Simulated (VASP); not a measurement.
# Mg2ZnTe2 (a cell with a defect) in VASP: single point with PBE

Aim: the single point of Mg2ZnTe2 (a cell with a defect) with PBE.

Program: VASP 6.6.1. These are calculated values, not measurements. Logs are shortened: lines on timing, memory, paths and dates and some standing lists are left out, and cuts for length are marked.

## (1) Starting point

The cell holds a defect, 5 atoms: a = 4.769 Å, b = 4.759 Å, c = 7.746 Å, α = 89.87°, β = 89.32°, γ = 120.40°.

The cell was built by a generator and needn't be a form met in nature.

## (2) Single point, PBE

INCAR

```
SYSTEM = Mg2ZnTe2
ALGO     = Fast           ! electronic algorithm
EDIFF    = 1E-7           ! SCF threshold, eV
ENCUT    = 520            ! plane-wave cutoff, eV
GGA      = PE             ! functional
ISIF     = 2              ! what is computed and relaxed
ISMEAR   = -1             ! smearing method
LASPH    = .TRUE.         ! aspherical terms in the spheres
LCHARG   = .TRUE.         ! write CHGCAR
LELF     = .TRUE.         ! ELF
LREAL    = .FALSE.        ! projectors in reciprocal space
LVHAR    = .TRUE.       
LWAVE    = .FALSE.        ! write WAVECAR
NBANDS   = 22             ! bands
NELM     = 100            ! most SCF steps
PREC     = Accurate       ! precision mode
SIGMA    = 0.1            ! smearing width, eV
```

KPOINTS

```
Automatic mesh
0
Gamma
  5 5 3
  0.5 0.5 0
```

POSCAR

```
Mg2ZnTe2
1.0
    4.7691400000     -0.0136670000      0.0282440000
   -2.3964050000      4.1117120000      0.0055990000
    0.0460060000      0.0370910000      7.7455970000
Mg Te Zn
2 2 1
Direct
    0.3675270000      0.6430260000      0.0009230000
    0.6734220000      0.3581840000      0.4691710000
    0.2100930000      0.5871960000      0.3385250000
    0.6085110000      0.3078890000      0.8400690000
    0.9041320000      0.8663180000      0.2183330000
```

Potentials or basis: VASP PAW PBE potentials, release 64 (Mg, Te, Zn).

Started as:

```sh
$ cat potpaw_PBE.64/Mg/POTCAR potpaw_PBE.64/Te/POTCAR potpaw_PBE.64/Zn/POTCAR > POTCAR
$ mpirun -np 1 vasp_std > vasp.out
```

OUTCAR:

```text
SYSTEM = Mg2ZnTe2
   EDIFF = 1E-7
   ENCUT = 520
   GGA = PE
   ISIF = 2
   ISMEAR = -1
   LASPH = .TRUE.
   LREAL = .FALSE.
   NELM = 100
   PREC = Accurate

 ion  position               nearest neighbor table
   1  0.368  0.643  0.001-   3 2.69   4 2.69   5 2.81   4 3.03   5 3.34   4 3.39
   2  0.673  0.358  0.469-   3 2.42   5 2.84   4 2.88   3 3.10   3 3.35
   3  0.210  0.587  0.339-   2 2.42   5 2.60   1 2.69   5 3.01   2 3.10   5 3.12   2 3.35
   4  0.609  0.308  0.840-   1 2.69   2 2.88   1 3.03   1 3.39
   5  0.904  0.866  0.218-   3 2.60   1 2.81   2 2.84   3 3.01   3 3.12   1 3.34

  LATTYP: Found a triclinic cell.
 ALAT       =     4.7355030937
 B/A-ratio  =     1.0049814476
 C/A-ratio  =     1.6356915582
 COS(alpha) =     0.0023228141
 COS(beta)  =     0.0142663481
 COS(gamma) =     0.4953758551

  Lattice vectors:

 A1 = (   2.3727350000,   4.0980450000,   0.0338430000)
 A2 = (  -2.3964050000,   4.1117120000,   0.0055990000)
 A3 = (   0.0460060000,   0.0370910000,   7.7455970000)

Analysis of symmetry for initial positions (statically):
=====================================================================
 Subroutine PRICEL returns:
 Original cell was already a primitive cell.

 Routine SETGRP: Setting up the symmetry group for a
 triclinic supercell.

 Subroutine GETGRP returns: Found  1 space group operations
 (whereof  1 operations were pure point group operations)
 out of a pool of  2 trial point group operations.

The static configuration has the point symmetry C_1 .

Analysis of symmetry for dynamics (positions and initial velocities):
=====================================================================
 Subroutine PRICEL returns:
 Original cell was already a primitive cell.

 Routine SETGRP: Setting up the symmetry group for a
 triclinic supercell.

 Subroutine GETGRP returns: Found  1 space group operations
 (whereof  1 operations were pure point group operations)
 out of a pool of  2 trial point group operations.

The dynamic configuration has the point symmetry C_1 .

 Subroutine INISYM returns: Found  1 space group operations
 (whereof  1 operations are pure point group operations),
 and found     1 'primitive' translations

----------------------------------------------------------------------------------------

                                     Primitive cell

  volume of cell :     151.6234

  direct lattice vectors                    reciprocal lattice vectors
[... 95 lines left out ...]
   EDIFFG = 0.1E-05   stopping-criterion for IOM
   NSW    =      0    number of steps for IOM
   IBRION =     -1    ionic relax: 0-MD 1-quasi-New 2-CG
   NFREE  =      0    steps in history (QN), initial steepest desc. (CG)
   ISIF   =      2    stress and relaxation
   ISYM   =      2    0-nonsym 1-usesym 2-fastsym
   POTIM  = 0.5000    time-step for ionic-motion
   TEBEG  =    0.0;   TEEND  =   0.0 temperature during run
   PSTRESS=    0.0 pullay stress
   NELECT =      28.0000    total number of electrons
   NUPDOWN=      -1.0000    fix difference up-down
   EMIN   =  10.00;   EMAX   =-10.00  energy-range for DOS
   EFERMI =   0.00;   METHOD = LEGACY
   ISMEAR =    -1;   SIGMA  =   0.10  broadening in eV -4-tet -1-fermi 0-gaus
   EFERMI_NEDOS =   21; number of points for ismear=-14 and -15
   IALGO  =     68    algorithm
   IMIX   =      4    mixing-type and parameters
     AMIX     =   0.40;   BMIX     =  1.00
     AMIX_MAG =   1.60;   BMIX_MAG =  1.00
  volume/ion in A,a.u.               =      30.32       204.64
  Fermi-wavevector in a.u.,A,eV,Ry     =   0.932264  1.761723 11.825033  0.869115
  Thomas-Fermi vector in A             =   2.058843
   LORBIT       =      0    0 simple, 1 ext, 2 COOP (PROOUT), +10 PAW based schemes
   GGA     = PE    functional components
   LHFCALC =     F    Hartree Fock is set to
   AEXX    =    0.0000 exact exchange contribution
   IVDW    =     0    specifies the selected vdW correction
   LEPSILON=     F    determine dielectric tensor
   LRPA    =     F    only Hartree local field effects (RPA)
 non-spin polarized calculation
 RMM-DIIS sequential band-by-band and
  energy-cutoff  :      520.00
  volume of cell :      151.62
 maximum number of plane-waves:      4102
   NGX = 17   NGY = 17   NGZ = 29

 number of electron      27.9999998 magnetization

 Free energy of the ion-electron system (eV)
  ---------------------------------------------------
  ext. energy  EPLUGINS =         0.00000000
  ---------------------------------------------------
  free energy    TOTEN  =       -11.21367004 eV

  energy without entropy =      -11.20431790  energy(sigma->0) =      -11.20899397

 E-fermi :   3.5111     XC(G=0):  -8.2464

 val. band max:        3.2333523707   @ k =  -0.3000  -0.3000   0.3333
 cond. band min:       3.7304865608   @ k =   0.1000   0.5000   0.0000
 fundamental gap:      0.4971341901
 Fermi energy:         3.5111349478

 k-point     1 :       0.1000    0.1000   -0.0000
  band No.  band energies     occupation
      1      -9.1762      2.00000
      2      -7.4132      2.00000
      3      -3.9814      2.00000
      4      -3.9321      2.00000
      5      -3.8373      2.00000
      6      -3.7846      2.00000
[... 589 lines left out ...]
     21       8.4295      0.00000
     22       9.4788      0.00000

 [... further k-points ...]

------------------------ aborting loop because EDIFF is reached ----------------------------------------

  FORCE on cell =-STRESS in cart. coord.  units (eV):
  Direction    XX          YY          ZZ          XY          YZ          ZX
  --------------------------------------------------------------------------------------
  -------------------------------------------------------------------------------------
  Total        8.0270645      1.0005366      2.3381425      0.6713104     -1.4824564     -3.0715319
  in kB       84.8205308     10.5724886     24.7067266      7.0936154    -15.6648469    -32.4563190
  external PRESSURE =      40.0332487 kB  Pullay stress =       0.0000000 kB

 VOLUME and BASIS-vectors are now :
 -----------------------------------------------------------------------------
  energy-cutoff  :      520.00
  volume of cell :      151.62
      direct lattice vectors                 reciprocal lattice vectors
     4.769140000 -0.013667000  0.028244000     0.210043093  0.122420682 -0.001833809
    -2.396405000  4.111712000  0.005599000     0.000705080  0.243620227 -0.001170801
     0.046006000  0.037091000  7.745597000    -0.000766423 -0.000622506  0.129113140

 POSITION                                       TOTAL-FORCE (eV/Angst)
 -----------------------------------------------------------------------------------
      0.21188      2.63895      0.02113        -0.499531      0.429795     -1.146304
      2.37487      1.48095      3.65504        -2.626820     -1.529725      1.631392
     -0.38962      2.42407      2.63130         3.029725      0.733795      0.434940
      2.20290      1.28879      6.52575         0.705828     -0.437220     -0.010476
      2.24593      3.55779      1.72151        -0.609201      0.803355     -0.909551
 -----------------------------------------------------------------------------------
    total drift:                               -0.000226      0.000590      0.000822

  FREE ENERGIE OF THE ION-ELECTRON SYSTEM (eV)
  ---------------------------------------------------
  free  energy   TOTEN  =       -11.2136700377 eV

  energy  without entropy=      -11.2043178973  energy(sigma->0) =      -11.20899397
```

OSZICAR:

```text
N       E                     dE             d eps       ncg     rms          rms(c)
DAV:   1     0.130750115310E+03    0.13075E+03   -0.10927E+04  1672   0.110E+03
DAV:   2    -0.330602331358E+00   -0.13108E+03   -0.12517E+03  1808   0.225E+02
DAV:   3    -0.114790104904E+02   -0.11148E+02   -0.11022E+02  2104   0.653E+01
DAV:   4    -0.117528361941E+02   -0.27383E+00   -0.27370E+00  2104   0.995E+00
DAV:   5    -0.117581339959E+02   -0.52978E-02   -0.52977E-02  2190   0.134E+00    0.780E+00
RMM:   6    -0.112818230938E+02    0.47631E+00   -0.74220E-01  1733   0.541E+00    0.478E+00
RMM:   7    -0.112154891571E+02    0.66334E-01   -0.40063E-01  1843   0.333E+00    0.149E+00
RMM:   8    -0.112157214038E+02   -0.23225E-03   -0.40941E-02  2163   0.157E+00    0.703E-01
RMM:   9    -0.112136169917E+02    0.21044E-02   -0.13168E-02  1876   0.701E-01    0.154E-01
RMM:  10    -0.112135156578E+02    0.10133E-03   -0.14245E-03  2183   0.292E-01    0.849E-02
RMM:  11    -0.112136329011E+02   -0.11724E-03   -0.36311E-04  1999   0.128E-01    0.376E-02
RMM:  12    -0.112136683868E+02   -0.35486E-04   -0.10619E-04  2047   0.655E-02    0.244E-02
RMM:  13    -0.112136697054E+02   -0.13186E-05   -0.24933E-05  2053   0.367E-02    0.854E-03
RMM:  14    -0.112136699125E+02   -0.20704E-06   -0.71737E-06  2146   0.221E-02    0.584E-03
RMM:  15    -0.112136701398E+02   -0.22728E-06   -0.26842E-06  1962   0.136E-02    0.497E-03
RMM:  16    -0.112136699065E+02    0.23323E-06   -0.13938E-06  2016   0.977E-03    0.333E-03
RMM:  17    -0.112136700393E+02   -0.13279E-06   -0.40502E-07  1661   0.436E-03    0.252E-03
RMM:  18    -0.112136700377E+02    0.16257E-08   -0.59451E-08  1204   0.205E-03
   1 F= -.11213670E+02 E0= -.11208994E+02  d E =-.935214E-02
```

Wall time 96 s (1 thread of Intel Xeon 6975P-C (Granite Rapids), shared host); peak memory 0.36 GiB.

Results:

| Property | Result |
| --- | --- |
| Free energy | -11.2137 eV |
| Pressure | 4.0 GPa |
| Largest force | 3.450 eV/Å |
| Band gap on the k mesh | 0.50 eV, indirect (least direct gap 1.18 eV) |

Forces on the atoms (eV/Å):
```
Mg  -0.500  0.430 -1.146
Mg  -2.627 -1.530  1.631
Te   3.030  0.734  0.435
Te   0.706 -0.437 -0.010
Zn  -0.609  0.803 -0.910
```

Levels at points of the mesh, in eV from the valence-band top:
| k point | band 11 | band 12 | band 13 | band 14 | band 15 | band 16 | band 17 | band 18 |
| --- | --- | --- | --- | --- | --- | --- | --- | --- |
| (0.50, 0.50, 0.00) | -3.27 | -2.68 | -1.45 | -0.56 | 0.63 | 2.21 | 2.95 | 3.85 |

Caveat: spin-orbit coupling is left out, which moves the levels of the heavy elements. A hybrid or GW would open this gap; PBE tends to underestimate it.
